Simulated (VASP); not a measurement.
# BeAl (P-6m2) in VASP: a series of runs, part 2 of 2

VASP 6.6.1.

**4. Atomic charges, PBE+D3 (cell strained at random at fixed volume)**

INCAR reads:

```
PREC = Accurate
ENCUT = 520
EDIFF = 1E-6
ISMEAR = -1
SIGMA = 0.05
LREAL = False
LASPH = True
NELM = 60
ALGO = Normal
ISIF = 2
LWAVE = False
LCHARG = False
GGA = PE
IVDW = 11
LORBIT = 10
```

KPOINTS reads:

```
Automatic mesh
0
Gamma
  11 11 7
```

POSCAR reads:

```
BeAl
1.0
    2.7443050000     -0.0195250000     -0.0166440000
   -1.3890620000      2.3278880000      0.0139040000
   -0.0246310000      0.0095380000      4.0359160000
Be Al
1 1
Direct
    0.0000000000      0.0000000000      0.0000000000
    0.3333300000      0.6666700000      0.5000000000
```

Potentials or basis: VASP PAW PBE potentials, release 54 (Be, Al).

On the command line:

```sh
> cat potpaw_PBE.54/Be/POTCAR potpaw_PBE.54/Al/POTCAR > POTCAR
> mpirun -np 1 vasp_std > vasp.out
```

OUTCAR:

```text
PREC = Accurate
   ENCUT = 520
   EDIFF = 1E-6
   ISMEAR = -1
   LREAL = False
   LASPH = True
   NELM = 60
   ISIF = 2
   GGA = PE
   IVDW = 11
   LORBIT = 10
 IVDW          = 11

 ion  position               nearest neighbor table
   1  0.000  0.000  0.000-   2 2.54   2 2.54   2 2.55   2 2.55   2 2.56   2 2.58
   2  0.333  0.667  0.500-   1 2.54   1 2.54   1 2.55   1 2.55   1 2.56   1 2.58

  LATTYP: Found a triclinic cell.
 ALAT       =     2.7444249273
 B/A-ratio  =     0.9753572979
 C/A-ratio  =     1.4706186314
 COS(alpha) =     0.0020754504
 COS(beta)  =     0.0121838959
 COS(gamma) =     0.5001420667

  Lattice vectors:

 A1 = (  -2.7443050000,   0.0195250000,   0.0166440000)
 A2 = (  -1.3552430000,  -2.3083630000,   0.0027400000)
 A3 = (  -0.0246310000,   0.0095380000,   4.0359160000)

Analysis of symmetry for initial positions (statically):
=====================================================================
 Subroutine PRICEL returns:
 Original cell was already a primitive cell.

 Routine SETGRP: Setting up the symmetry group for a
 triclinic supercell.

 Subroutine GETGRP returns: Found  1 space group operations
 (whereof  1 operations were pure point group operations)
 out of a pool of  2 trial point group operations.

The static configuration has the point symmetry C_1 .

Analysis of symmetry for dynamics (positions and initial velocities):
=====================================================================
 Subroutine PRICEL returns:
 Original cell was already a primitive cell.

 Routine SETGRP: Setting up the symmetry group for a
 triclinic supercell.

 Subroutine GETGRP returns: Found  1 space group operations
 (whereof  1 operations were pure point group operations)
 out of a pool of  2 trial point group operations.

The dynamic configuration has the point symmetry C_1 .

 Subroutine INISYM returns: Found  1 space group operations
 (whereof  1 operations are pure point group operations),
 and found     1 'primitive' translations
[... 121 lines left out ...]
   LHFCALC =     F    Hartree Fock is set to
   AEXX    =    0.0000 exact exchange contribution
   IVDW    =    11    specifies the selected vdW correction
   LEPSILON=     F    determine dielectric tensor
   LRPA    =     F    only Hartree local field effects (RPA)
 non-spin polarized calculation
  energy-cutoff  :      520.00
  volume of cell :       25.67
 maximum number of plane-waves:       711
   NGX = 11   NGY = 11   NGZ = 15

 number of electron       5.0000000 magnetization

 Free energy of the ion-electron system (eV)
  ---------------------------------------------------
  ext. energy  EPLUGINS =         0.00000000
  ---------------------------------------------------
  free energy    TOTEN  =        -6.84345988 eV

  energy without entropy =       -6.83830598  energy(sigma->0) =       -6.84088293

 E-fermi :   7.2872     XC(G=0): -10.1704

 val. band max:        7.2872045710   @ k =  -0.4545   0.1818   0.1429
 cond. band min:       7.2911086287   @ k =  -0.4545  -0.1818   0.4286
 fundamental gap:      0.0039040577
 Fermi energy:         7.2872053472

 k-point     1 :       0.0000    0.0000    0.0000
  band No.  band energies     occupation
      1      -3.8329      2.00000
      2       3.5051      2.00000
      3       5.8894      2.00000
      4      16.7650      0.00000
      5      17.3094      0.00000
      6      20.6178      0.00000
[... 199 lines left out ...]
 k-point    24 :      -0.4545    0.1818    0.0000
  band No.  band energies     occupation
      1       0.0065      2.00000
      2       6.4813      2.00000
      3       7.2180      1.59904
      4       8.2439      0.00000
      5      10.4084      0.00000
      6      14.4729      0.00000

 [... further k-points ...]

------------------------ aborting loop because EDIFF is reached ----------------------------------------

 Edisp (eV)   -0.41737

 E8    (eV) :    -0.2254

  FORCE on cell =-STRESS in cart. coord.  units (eV):
  Direction    XX          YY          ZZ          XY          YZ          ZX
  --------------------------------------------------------------------------------------
  -------------------------------------------------------------------------------------
  Total      -0.50041    -0.30737    -0.65108     0.12021    -0.03696     0.10905
  in kB     -31.22929   -19.18228   -40.63247     7.50203    -2.30676     6.80567
  external pressure =      -30.35 kB  Pullay stress =        0.00 kB

 VOLUME and BASIS-vectors are now :
 -----------------------------------------------------------------------------
  energy-cutoff  :      520.00
  volume of cell :       25.67
      direct lattice vectors                 reciprocal lattice vectors
     2.744305000 -0.019525000 -0.016644000     0.365954951  0.218356827  0.001717367
    -1.389062000  2.327888000  0.013904000     0.003063282  0.431407784 -0.001000842
    -0.024631000  0.009538000  4.035916000     0.001498634 -0.000585731  0.247785757

 POSITION                                       TOTAL-FORCE (eV/Angst)
 -----------------------------------------------------------------------------------
      0.00000      0.00000      0.00000         0.001345     -0.000111      0.002663
     -0.02360      1.55019      2.02168        -0.001345      0.000111     -0.002663
 -----------------------------------------------------------------------------------
    total drift:                                0.000051     -0.000029      0.000001

  FREE ENERGIE OF THE ION-ELECTRON SYSTEM (eV)
  ---------------------------------------------------
  free  energy   TOTEN  =        -7.2608348729 eV

  energy  without entropy=       -7.2556809696  energy(sigma->0) =       -7.25825792

 total charge

# of ion       s       p       d       tot
------------------------------------------
    1        0.393   0.512   0.000   0.904
    2        0.416   0.393   0.000   0.809
--------------------------------------------------
tot          0.809   0.904   0.000   1.713
```

OSZICAR:

```text
N       E                     dE             d eps       ncg     rms          rms(c)
DAV:   1     0.138486468724E+00    0.13849E+00   -0.19821E+03  5094   0.600E+02
DAV:   2    -0.678773728045E+01   -0.69262E+01   -0.66810E+01  7122   0.624E+01
DAV:   3    -0.688898567389E+01   -0.10125E+00   -0.95006E-01  7140   0.841E+00
DAV:   4    -0.688963968652E+01   -0.65401E-03   -0.65324E-03  7206   0.617E-01
DAV:   5    -0.688964665791E+01   -0.69714E-05   -0.69716E-05  7254   0.448E-02    0.170E+00
DAV:   6    -0.685937199506E+01    0.30275E-01   -0.18766E-02  6744   0.785E-01    0.981E-01
DAV:   7    -0.684392988678E+01    0.15442E-01   -0.13508E-02  7242   0.739E-01    0.133E-01
DAV:   8    -0.684348028609E+01    0.44960E-03   -0.80529E-04  6060   0.182E-01    0.551E-02
DAV:   9    -0.684346051210E+01    0.19774E-04   -0.44110E-05  7380   0.618E-02    0.235E-02
DAV:  10    -0.684345988322E+01    0.62887E-06   -0.32734E-06  5556   0.102E-02
   1 F= -.72608349E+01 E0= -.72582579E+01  d E =-.515390E-02
```

Run time: 23 s. Hardware: 1 thread of Intel Xeon 6975P-C (Granite Rapids), shared host; peak memory 0.21 GiB.

Results:

| Quantity | Value |
| --- | --- |
| Free energy | -7.2608 eV |
| Pressure | -3.0 GPa |
| Band gap on the k mesh | none (metal or under the smearing width) |
| Valence electrons inside the program's atomic spheres | Be 0.90; Al 0.81 |
| Dispersion energy per atom | -0.209 eV |

Forces in eV/Å, atoms in the order of the input:
```
Be   0.001  0.000  0.003
Al  -0.001  0.000 -0.003
```

Levels at points of the mesh, in eV from the Fermi level:
| k point | band 1 | band 2 | band 3 | band 4 | band 5 | band 6 |
| --- | --- | --- | --- | --- | --- | --- |
| (0.00, 0.00, 0.00) | -11.12 | -3.78 | -1.40 | 9.48 | 10.02 | 13.33 |

Caveat: pairwise dispersion overbinds metals, which lowers pressure and volume.

**5. Overview**

```tsv
task	level	potentials or basis	cell	cutoff (eV)	smearing	gap on the mesh (eV)	pressure (GPa)
relaxation of cell and atoms	PBE	VASP PAW PBE potentials, release 64 (Be, Al)	relaxed	600	methfessel-paxton 0.2 eV	none	0.1
relaxation of the atoms	LDA	VASP PAW LDA potentials, release 64 (Be, Al)	atoms relaxed	520	methfessel-paxton 0.2 eV	none	-3.9
atomic charges	PBE+D3	VASP PAW PBE potentials, release 54 (Be, Al)	cell strained at random at fixed volume	520	fermi-dirac 0.05 eV	none	-3.0
```

Alike in all rows: no spin polarisation; k mesh 11 × 11 × 7.

Caveats: the relaxation stopped at its first step, so nothing moved (some runs); pairwise dispersion overbinds metals, which lowers pressure and volume (some runs).

Absolute energies hang on the potentials; compare differences alone.
